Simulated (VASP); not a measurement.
A convergence study with VASP on CsPbCl₃ (cubic perovskite): one setting is varied, all else stays as given below, so the limit is that of these other settings. The cell's lengths are 1 % over those of the tabulated start and one atom is moved, so it is off equilibrium.

```
CELL_PARAMETERS angstrom
      5.66610     0.00000     0.00000
      0.00000     5.66610     0.00000
      0.00000     0.00000     5.66610
ATOMIC_POSITIONS crystal
  Cs 0.00000 0.00000 0.00000
  Pb 0.50000 0.50000 0.50000
  Cl 0.50000 0.00000 0.50000
  Cl 0.00000 0.50000 0.50000
  Cl 0.51070 0.50000 0.00000
```

Level of theory: PBE GGA, VASP's PBE PAW potentials (set 64) (plane waves; VASP 6.6.1). The tightest run used: 1000 eV cut-off, 5×5×5 Γ-centred mesh, Gaussian smearing of 0.050 eV, potentials Cs_sv Pb_d Cl.

Unless said otherwise, spin-orbit coupling is left out, though it shifts the bands of the heavy elements here. Gaps are read on the run's mesh, which can miss a band edge.

```json
[
 {"setting": "ENCUT = 150", "E (eV/atom)": "-2.3827", "pressure (GPa)": "-72.84", "largest force (eV/Å)": "0.011", "gap on the mesh (eV)": "3.097", "plane waves": "772"},
 {"setting": "ENCUT = 200", "E (eV/atom)": "-3.4773", "pressure (GPa)": "-8.69", "largest force (eV/Å)": "0.013", "gap on the mesh (eV)": "3.004", "plane waves": "1189"},
 {"setting": "ENCUT = 250", "E (eV/atom)": "-3.5086", "pressure (GPa)": "-0.50", "largest force (eV/Å)": "0.011", "gap on the mesh (eV)": "3.014", "plane waves": "1647"}
]
```

Task: These are the cheaper rows. Estimate the results at ENCUT = 1000, and how far the last row shown lies from them.

Result: 
| quantity | tightest run | last row shown is off by |
|---|---|---|
| E (eV/atom) | -3.5108 | 0.0021 |
| pressure (GPa) | 0.83 | -1.33 |
| largest force (eV/Å) | 0.011 | 0.000 |
| gap on the mesh (eV) | 3.013 | 0.001 |

Left out are rungs that failed or repeat a setting and relaxations that didn't move; long series are thinned to 24 rows.

The compound is CsPbCl3 in the cubic perovskite structure, the ideal cubic form; the compound distorts at low or room temperature. The cell was not relaxed at this level, it is distorted from the ideal structure.
